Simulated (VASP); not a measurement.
Consider the following.

```
CELL_PARAMETERS angstrom
      0.00000     3.28171     3.28171
      3.28171     0.00000     3.28171
      3.28171     3.28171     0.00000
ATOMIC_POSITIONS crystal
  Cd 0.00000 0.00000 0.00000
  Te 0.25000 0.25000 0.25000
```

Level of theory: r2SCAN meta-GGA, VASP's PBE PAW potentials (set 64) (plane waves; VASP 6.6.1). Settings: 520 eV cut-off, 8×8×8 Γ-centred mesh, tetrahedra with Blöchl corrections, potentials Cd Te.

The job: CdTe (zinc blende), 2 atoms, r2SCAN, static run, 520 eV, 8×8×8 Γ-centred mesh, followed by bands along high-symmetry lines (six segments of 10 k-points each). Roughly how much core time does it take on a busy server core?

About 2 core-minutes (one run on a shared machine, a rough figure). It had 29 irreducible k-points on the mesh, 13 bands, up to 1924 plane waves and 23 electronic steps.

The compound is CdTe in the zinc blende structure. It was relaxed first.
